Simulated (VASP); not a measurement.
Computed with PBEsol GGA, VASP's PBE PAW potentials (set 64) (plane waves; VASP).

VASP input:

KPOINTS:
```
k-points along high-symmetry lines
10
Line-mode
Reciprocal
  0.000000   0.000000   0.000000 ! GAMMA
  0.500000   0.000000   0.000000 ! M

  0.500000   0.000000   0.000000 ! M
  0.333333   0.333333   0.000000 ! K

  0.333333   0.333333   0.000000 ! K
  0.000000   0.000000   0.000000 ! GAMMA

  0.000000   0.000000   0.000000 ! GAMMA
  0.000000   0.000000   0.500000 ! A

  0.000000   0.000000   0.500000 ! A
  0.500000   0.000000   0.500000 ! L

  0.500000   0.000000   0.500000 ! L
  0.333333   0.333333   0.500000 ! H

  0.333333   0.333333   0.500000 ! H
  0.000000   0.000000   0.500000 ! A

  0.500000   0.000000   0.500000 ! L
  0.500000   0.000000   0.000000 ! M

  0.333333   0.333333   0.500000 ! H
  0.333333   0.333333   0.000000 ! K
```

### INCAR
```
SYSTEM  =  MnGe
PREC  =  Accurate; ENCUT  =  400; LREAL  =  .False.
LASPH  =  .True.; ICHARG  =  11
EDIFF  =  1E-7; NELM  =  100; ALGO  =  Normal
LMAXMIX  =  4
ISMEAR  =  0; SIGMA  =  0.05
GGA  =  PS
MAGMOM  =  0.8 -0.0
ISPIN  =  2
LWAVE  =  .False.; LCHARG  =  .False.; LORBIT  =  11
```

### POSCAR
```
MnGe
1
    2.8526077085    -0.0000000000    -0.0000000000
   -1.4263038542     2.4704308058     0.0000000000
    0.0000000000     0.0000000000     3.5658567255
Mn Ge
1 1
Direct
  0.0000000000   0.0000000000   0.0000000000
  0.6666670000   0.3333330000   0.5000000000
```

POTCAR, in this order: Mn_pv Ge_d (PBE.64 set). Program: vasp_std. Read from the step before: CHGCAR.

Output of the run:

File OUTCAR:
```
 ion  position               nearest neighbor table
   1  0.000  0.000  0.000-   2 2.43   2 2.43   2 2.43   2 2.43   2 2.43   2 2.43
   2  0.667  0.333  0.500-   1 2.43   1 2.43   1 2.43   1 2.43   1 2.43   1 2.43
  LATTYP: Found a hexagonal cell.
 ALAT       =     2.8526077085
 C/A-ratio  =     1.2500340355
 Subroutine PRICEL returns:
 Original cell was already a primitive cell.
 Subroutine GETGRP returns: Found 12 space group operations
The static configuration has the point symmetry D_3h.
The dynamic configuration has the point symmetry D_3h.
The overall configuration has the point symmetry D_3h.
 Subroutine INISYM returns: Found 12 space group operations
   k-points           NKPTS =     90   k-points in BZ     NKDIM =     90   number of bands    NBANDS=     17
   number of dos      NEDOS =    301   number of ions     NIONS =      2
   total plane-waves  NPLWV =   9600
   dimension x,y,z NGX =    20 NGY =   20 NGZ =   24
   dimension x,y,z NGXF=    40 NGYF=   40 NGZF=   48
   ions per type =               1   1
   PREC   = accura    normal or accurate (medium, high low for compatibility)
   ISTART =      0    job   : 0-new  1-cont  2-samecut
   ICHARG =     11    charge: 1-file 2-atom 10-const
   ISPIN  =      2    spin polarized calculation?
   LNONCOLLINEAR =      F non collinear calculations
   LSORBIT =      F    spin-orbit coupling
...
```

OSZICAR:
```
       N       E                     dE             d eps       ncg     rms          rms(c)
DAV:   1     0.158708864607E+03    0.15871E+03   -0.13228E+04  6859   0.349E+03
DAV:   2    -0.382420694803E+01   -0.16253E+03   -0.16047E+03  6210   0.498E+02
DAV:   3    -0.149163393181E+02   -0.11092E+02   -0.10977E+02  6639   0.119E+02
DAV:   4    -0.151509892974E+02   -0.23465E+00   -0.23437E+00  7123   0.189E+01
DAV:   5    -0.151558323465E+02   -0.48430E-02   -0.48426E-02  7036   0.278E+00
DAV:   6    -0.151560082750E+02   -0.17593E-03   -0.17593E-03  7179   0.462E-01
DAV:   7    -0.151560174845E+02   -0.92095E-05   -0.92083E-05  7728   0.991E-02
DAV:   8    -0.151560178436E+02   -0.35918E-06   -0.36066E-06  6603   0.159E-02
DAV:   9    -0.151560178626E+02   -0.18931E-07   -0.18017E-07  4905   0.328E-03
   1 F= -.15156018E+02 E0= -.15154908E+02  d E =-.222002E-02  mag=     0.8118
```

OUTCAR:
```



 magnetization (x)

# of ion       s       p       d       tot
------------------------------------------
    1        0.006  -0.001   0.973   0.978
    2       -0.010  -0.036   0.010  -0.036
--------------------------------------------------
tot         -0.004  -0.036   0.982   0.942
```
(Selected blocks of OUTCAR.)

File OUTCAR:
```
 val. band max:        9.8374897237   @ k =   0.0370   0.0370   0.0000

 cond. band min:       9.8505100790   @ k =   0.0556   0.0000   0.5000



 spin component 1

 k-point     1 :       0.0000    0.0000    0.0000
  band No.  band energies     occupation
      1     -38.1403      1.00000
      2     -38.0996      1.00000
      3     -38.0996      1.00000
      4     -14.5875      1.00000
      5     -14.5875      1.00000
      6     -14.5138      1.00000
      7     -14.4449      1.00000
      8     -14.4449      1.00000
      9      -3.6309      1.00000
     10       6.6258      1.00000
     11       8.2180      1.00000
     12       8.4416      1.00000
     13       8.4416      1.00000
     14       9.5418      1.00000
     15       9.5418      1.00000
     16      15.3696      0.00000
     17      19.1036      0.00000

 k-point     2 :       0.0556    0.0000    0.0000
  band No.  band energies     occupation
      1     -38.1398      1.00000
      2     -38.1044      1.00000
      3     -38.1007      1.00000
      4     -14.5886      1.00000
      5     -14.5834      1.00000
      6     -14.5110      1.00000
      7     -14.4471      1.00000
      8     -14.4456      1.00000
      9      -3.5538      1.00000
     10       6.6691      1.00000
     11       8.0628      1.00000
     12       8.3866      1.00000
     13       8.4828      1.00000
     14       9.5318      1.00000
     15       9.7700      0.97901
     16      15.3751      0.00000
     17      18.3566      0.00000

 k-point     3 :       0.1111    0.0000    0.0000
  band No.  band energies     occupation
      1     -38.1378      1.00000
      2     -38.1175      1.00000
      3     -38.1040      1.00000
      4     -14.5921      1.00000
      5     -14.5715      1.00000
      6     -14.5025      1.00000
      7     -14.4532      1.00000
      8     -14.4475      1.00000
      9      -3.3232      1.00000
     10       6.7885      1.00000
...
```

This cell is a metal: the "val. band max" and "cond. band min" printed above are only the sampled levels next to the Fermi level, not the edges of a gap. The density is held fixed in this step, so its total energy and stress have no physical meaning. The site moments, occupations and Fermi level are sums over the k-points of the band path, not over a uniform mesh, so they can differ from those of the self-consistent run. The moments were started parallel, and other spin orders were not tried in this run.

The structure was generated: MnGe was put into the WC type (P-6m2), which need not be its known phase. It was relaxed first, which changed the volume by -20 %.
